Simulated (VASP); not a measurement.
# Ca3Sc (Pm-3m) in VASP: notebook, part 2 of 2

VASP 6.6.1. The steps go on from the part before.

## 3. Single point, PBEsol

This run uses another cell than the first one, of 35.54 Å³/atom.

The input, INCAR:

```
  PREC = Accurate
  ENCUT = 520
  EDIFF = 1E-7
  ISMEAR = 1
  SIGMA = 0.05
  LREAL = False
  LASPH = True
  NELM = 100
  ALGO = Normal
  ISIF = 2
  LWAVE = False
  LCHARG = True
  GGA = PS
  LELF = True
  LVHAR = True
  NBANDS = 28
```

The input, KPOINTS:

```
Automatic mesh
0
Gamma
  4 4 4
```

The input, POSCAR:

```
Ca3Sc
1.0
    5.2188698430      0.0000000000      0.0000000000
    0.0000000000      5.2188698430      0.0000000000
    0.0000000000      0.0000000000      5.2188698430
Sc Ca
1 3
Direct
    0.0000000000      0.0000000000      0.0000000000
    0.0000000000      0.5000000000      0.5000000000
    0.5000000000      0.0000000000      0.5000000000
    0.5000000000      0.5000000000      0.0000000000
```

Potentials or basis: VASP PAW PBE potentials, release 64 (Sc_sv, Ca_sv).

Started as:

```sh
$ cat potpaw_PBE.64/Sc_sv/POTCAR potpaw_PBE.64/Ca_sv/POTCAR > POTCAR
$ mpirun -np 1 vasp_std > vasp.out
```

Wall time 92 s (1 thread of AMD EPYC 7R13, shared host); peak memory 0.22 GiB.

It converged, with:

- Free energy: -12.2048 eV
- Pressure: 0.0 GPa
- Band gap on the k mesh: zero (an odd number of electrons rules out a gap without spin polarisation)

Levels at points of the mesh, in eV from the Fermi level:
| k point | band 17 | band 18 | band 19 | band 20 | band 21 | band 22 | band 23 | band 24 |
| --- | --- | --- | --- | --- | --- | --- | --- | --- |
| (0.00, 0.00, 0.00) | -4.39 | -0.84 | -0.84 | -0.76 | 0.02 | 0.02 | 0.02 | 1.22 |
| (0.50, 0.00, 0.00) | -2.97 | -2.79 | -0.30 | 0.09 | 0.21 | 0.21 | 0.41 | 0.70 |
| (0.50, 0.50, 0.00) | -1.84 | -1.55 | -1.53 | -1.53 | 0.32 | 0.32 | 0.51 | 0.81 |
| (0.50, 0.50, 0.50) | -1.47 | -1.18 | -1.18 | -1.18 | -0.08 | -0.08 | -0.08 | 0.06 |

Caveat: the PAW data sets were made with another functional, which shifts forces and pressure a little.

## 4. Single point, PBEsol

This run uses another cell than the first one, of 35.54 Å³/atom.

The input, INCAR:

```
SYSTEM = Ca3Sc
ALGO     = Normal         ! electronic algorithm
EDIFF    = 1E-7           ! SCF threshold, eV
ENCUT    = 520            ! plane-wave cutoff, eV
GGA      = PS             ! functional
ISIF     = 2              ! what is computed and relaxed
ISMEAR   = 1              ! smearing method
LASPH    = .True.         ! aspherical terms in the spheres
LCHARG   = .False.        ! write CHGCAR
LREAL    = .False.        ! projectors in reciprocal space
LWAVE    = .False.        ! write WAVECAR
NBANDS   = 28             ! bands
NELM     = 80             ! most SCF steps
PREC     = Accurate       ! precision mode
SIGMA    = 0.05           ! smearing width, eV
```

The input, KPOINTS:

```
k-points
0
Gamma
  4 4 4
  0 0 0
```

POSCAR is that of step 3.

Started as:

```sh
$ cat potpaw_PBE.64/Sc_sv/POTCAR potpaw_PBE.64/Ca_sv/POTCAR > POTCAR
$ mpirun -np 1 vasp_std > vasp.out
```

It took 1.7 min on 1 thread of AMD EPYC 7R13, shared host; peak memory 0.22 GiB.

Results (log left out):

| Item | Value |
| --- | --- |
| Free energy | -12.2048 eV |
| Pressure | 0.0 GPa |
| Band gap on the k mesh | zero (an odd number of electrons rules out a gap without spin polarisation) |

Levels at points of the mesh, in eV from the Fermi level:
```tsv
k point	band 16	band 17	band 18	band 19	band 20	band 21	band 22	band 23	band 24	band 25
(0.00, 0.00, 0.00)	-22.38	-4.39	-0.84	-0.84	-0.76	0.02	0.02	0.02	1.22	1.22
(0.50, 0.00, 0.00)	-22.39	-2.97	-2.79	-0.30	0.09	0.21	0.21	0.41	0.70	0.70
(0.50, 0.50, 0.00)	-22.36	-1.84	-1.55	-1.53	-1.53	0.32	0.32	0.51	0.81	0.90
(0.50, 0.50, 0.50)	-22.36	-1.47	-1.18	-1.18	-1.18	-0.08	-0.08	-0.08	0.06	0.97
```

Caveat: the PAW data sets were made with another functional, which shifts forces and pressure a little.

## 5. Single point, PBEsol

This run uses another cell than the first one, of 36.07 Å³/atom.

The input, INCAR:

```
SYSTEM = Ca3Sc
PREC     = Accurate       ! precision mode
ENCUT    = 520            ! plane-wave cutoff, eV
EDIFF    = 1E-7           ! SCF threshold, eV
ISMEAR   = 1              ! smearing method
SIGMA    = 0.05           ! smearing width, eV
LREAL    = .False.        ! projectors in reciprocal space
LASPH    = .True.         ! aspherical terms in the spheres
NELM     = 60             ! most SCF steps
ALGO     = Normal         ! electronic algorithm
ISIF     = 2              ! what is computed and relaxed
LWAVE    = .False.        ! write WAVECAR
LCHARG   = .False.        ! write CHGCAR
GGA      = PS             ! functional
NBANDS   = 28             ! bands
```

The input, KPOINTS:

```
regular mesh
0
Gamma
  4 4 4
  0 0 0
```

The input, POSCAR:

```
Ca3Sc
1.0
    5.2448347970      0.0000000000      0.0000000000
    0.0000000000      5.2448347970      0.0000000000
    0.0000000000      0.0000000000      5.2448347970
Sc Ca
1 3
Direct
    0.0000000000      0.0000000000      0.0000000000
    0.0000000000      0.5000000000      0.5000000000
    0.5000000000      0.0000000000      0.5000000000
    0.5000000000      0.5000000000      0.0000000000
```

Potentials or basis: VASP PAW PBE potentials, release 64 (Sc_sv, Ca_sv).

Started as:

```sh
$ cat potpaw_PBE.64/Sc_sv/POTCAR potpaw_PBE.64/Ca_sv/POTCAR > POTCAR
$ mpirun -np 1 vasp_std > vasp.out
```

OUTCAR:

```text
SYSTEM = Ca3Sc
   PREC = Accurate
   ENCUT = 520
   EDIFF = 1E-7
   ISMEAR = 1
   LREAL = .False.
   LASPH = .True.
   NELM = 60
   ISIF = 2
   GGA = PS

 ion  position               nearest neighbor table
   1  0.000  0.000  0.000-
   2  0.000  0.500  0.500-
   3  0.500  0.000  0.500-
   4  0.500  0.500  0.000-

  LATTYP: Found a simple cubic cell.
 ALAT       =     5.2448347970
[... 489 lines left out ...]

  FORCE on cell =-STRESS in cart. coord.  units (eV):
  Direction    XX          YY          ZZ          XY          YZ          ZX
  --------------------------------------------------------------------------------------
  -------------------------------------------------------------------------------------
  Total       -0.3298210     -0.3298210     -0.3298210     -0.0000000     -0.0000000      0.0000000
  in kB       -3.6626335     -3.6626335     -3.6626335     -0.0000000     -0.0000000      0.0000000
  external PRESSURE =      -3.6626335 kB  Pullay stress =       0.0000000 kB

 VOLUME and BASIS-vectors are now :
 -----------------------------------------------------------------------------
  energy-cutoff  :      520.00
  volume of cell :      144.28
      direct lattice vectors                 reciprocal lattice vectors
     5.244834797  0.000000000  0.000000000     0.190663775  0.000000000  0.000000000
     0.000000000  5.244834797  0.000000000     0.000000000  0.190663775  0.000000000
     0.000000000  0.000000000  5.244834797     0.000000000  0.000000000  0.190663775

 POSITION                                       TOTAL-FORCE (eV/Angst)
 -----------------------------------------------------------------------------------
      0.00000      0.00000      0.00000         0.000000      0.000000      0.000000
      0.00000      2.62242      2.62242         0.000000      0.000000      0.000000
      2.62242      0.00000      2.62242         0.000000      0.000000      0.000000
      2.62242      2.62242      0.00000         0.000000      0.000000      0.000000
 -----------------------------------------------------------------------------------
    total drift:                               -0.000000      0.000000     -0.000000

  FREE ENERGIE OF THE ION-ELECTRON SYSTEM (eV)
  ---------------------------------------------------
  free  energy   TOTEN  =       -12.2028051974 eV

  energy  without entropy=      -12.1992217723  energy(sigma->0) =      -12.20161072
```

OSZICAR:

```text
N       E                     dE             d eps       ncg     rms          rms(c)
DAV:   1     0.464363887761E+03    0.46436E+03   -0.18558E+04   560   0.135E+03
DAV:   2     0.175001841496E+02   -0.44686E+03   -0.44172E+03   624   0.476E+02
DAV:   3    -0.106972211463E+02   -0.28197E+02   -0.27596E+02   960   0.106E+02
[... 14 lines left out ...]
DAV:  18    -0.122028107052E+02    0.93141E-06   -0.11620E-05   852   0.191E-02    0.137E-02
DAV:  19    -0.122028072822E+02    0.34230E-05   -0.75267E-06   720   0.919E-03    0.775E-03
DAV:  20    -0.122028051505E+02    0.21317E-05   -0.55021E-06   796   0.136E-02    0.126E-03
DAV:  21    -0.122028052574E+02   -0.10690E-06   -0.17610E-07   600   0.262E-03    0.525E-04
DAV:  22    -0.122028051974E+02    0.59947E-07   -0.37191E-08   380   0.203E-03
   1 F= -.12202805E+02 E0= -.12201611E+02  d E =-.358343E-02
```

stdout:

```text
POSCAR found type information on POSCAR ScCa
 POSCAR found :  2 types and       4 ions
 scaLAPACK will be used
 -----------------------------------------------------------------------------
|                                                                             |
|                                                                             |
|     You enforced a specific xc type in the INCAR file but a different       |
|     I HOPE YOU KNOW WHAT YOU ARE DOING!                                     |
|                                                                             |
 -----------------------------------------------------------------------------

 LDA part: xc-table for (Slater+PW92), standard interpolation
 POSCAR, INCAR and KPOINTS ok, starting setup
 FFT: planning ... GRIDC
 FFT: planning ... GRID_SOFT
 FFT: planning ... GRID
 WAVECAR not read
 entering main loop
```

Run time: 95 s. Hardware: 1 thread of AMD EPYC 7R13, shared host; peak memory 0.22 GiB.

What came out:

```
Free energy            : -12.2028 eV
Pressure               : -0.4 GPa
Band gap on the k mesh : zero (an odd number of electrons rules out a gap without spin polarisation)
```

Caveat: the PAW data sets were made with another functional, which shifts forces and pressure a little.

## 6. Summary

```tsv
cell	gap on the mesh (eV)	pressure (GPa)
a = 5.193 Å, 4 atoms	none	0.4
a = 5.219 Å, 4 atoms	none	0.0
a = 5.245 Å, 4 atoms	none	-0.4
```

Alike in all rows: task single point; level PBEsol; potentials or basis VASP PAW PBE potentials, release 64 (Sc_sv, Ca_sv); no spin polarisation; k mesh 4 × 4 × 4; cutoff (eV) 520; smearing methfessel-paxton 0.05 eV.

Caveats: the PAW data sets were made with another functional, which shifts forces and pressure a little.

Absolute energies hang on the potentials; compare differences alone.
